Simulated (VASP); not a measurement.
A 71-atom supercell of ZnO (wurtzite) holds F on the O site with a neighbouring Zn vacancy in charge state +1. It is relaxed twice in a fixed cell: without spin polarisation (0 μB, both spins alike) and spin-polarised with the total moment held at 2 μB. An open-shell state with opposed spins was not tried. Method: PBE GGA, VASP's PBE PAW potentials (set 64) (plane waves; VASP). Run with PREC = Normal, LREAL = Auto, ISYM = 0, NELECT = 636.0, EDIFF = 1E-5, 400 eV cut-off, 1×1×1 Γ-centred mesh, Gaussian smearing of 0.050 eV, potentials Zn O F.

The cell is charged, with a uniform compensating background. The supercell is sampled at Γ alone, which is coarse: total energies, pressure and levels can be off, energies of defects by several tenths of an eV.

### Question
Which spin state lies lower, and by how much?

### Answer
The state with 2 μB lies lower, by 0.05 eV. That is within the error of the method, and PBE tends to spread out holes on oxygen that should be localised, so the order isn't settled.

The cell is a supercell with a defect, built from ZnO (wurtzite).
